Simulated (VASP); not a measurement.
These are SCAN meta-GGA, VASP's PBE PAW potentials (set 64) (plane waves; VASP) values and carry that method's errors.

VASP ran on this input.

POSCAR:
```
EuO
1
    0.0000000000     2.5700000000     2.5700000000
    2.5700000000     0.0000000000     2.5700000000
    2.5700000000     2.5700000000     0.0000000000
Eu O
1 1
Direct
  0.0000000000   0.0000000000   0.0000000000
  0.5000000000   0.5000000000   0.5000000000
```

INCAR:
```
SYSTEM = EuO
PREC = Accurate
ENCUT = 520
EDIFF = 1E-6
NELM = 100
ALGO = Normal
LREAL = .FALSE.
LASPH = .TRUE.
ISMEAR = 0
SIGMA = 0.05
METAGGA = SCAN
LMIXTAU = .TRUE.
LMAXMIX = 6
LWAVE = .FALSE.
LCHARG = .FALSE.
IBRION = 2
ISIF = 3
NSW = 60
EDIFFG = -0.01
```

File KPOINTS:
```
Automatic mesh
0
Gamma
8 8 8
0 0 0
```

POTCAR, in this order: Eu_2 O (PBE.64 set). Program: vasp_std.

The 4f electrons are frozen in the core of the lanthanide potential, so 4f levels, which can set the real gap, and their magnetism are missing. Energy and stress use the plane-wave basis of the starting cell.

Q: Estimate the energy per atom (σ→0), volume per atom, band gap (on the k-mesh).

A: 
```
Property                           Result
------------------------  ---------------
energy per atom (σ→0)     -27.746 eV/atom
band gap (on the k-mesh)          3.02 eV
volume per atom            14.80 Å^3/atom
```

**OSZICAR**
```
...
DAV:   5    -0.554914763710E+02   -0.46074E-04   -0.35169E-04   752   0.312E-01    0.164E-02
DAV:   6    -0.554913849381E+02    0.91433E-04   -0.33323E-04   754   0.320E-01    0.109E-02
DAV:   7    -0.554916536069E+02   -0.26867E-03   -0.70338E-05   843   0.138E-01    0.399E-03
DAV:   8    -0.554916512105E+02    0.23964E-05   -0.44433E-07   418   0.887E-03    0.298E-03
DAV:   9    -0.554916603484E+02   -0.91379E-05   -0.16945E-07   322   0.837E-03    0.226E-03
DAV:  10    -0.554916549749E+02    0.53734E-05   -0.95866E-08   319   0.595E-03    0.826E-04
DAV:  11    -0.554916550631E+02   -0.88159E-07   -0.52683E-08   319   0.459E-03
   4 F= -.55491655E+02 E0= -.55491655E+02  d E =-.183628E+00
```

The compound is EuO in the rock salt structure. This run relaxes it. The cell shrinks from a = 5.14 Å, close to the measured lattice constant, to 4.91 Å, so this setup with frozen 4f electrons makes the volume of EuO far too small. Symmetry was kept, so distortions that lower it aren't found.
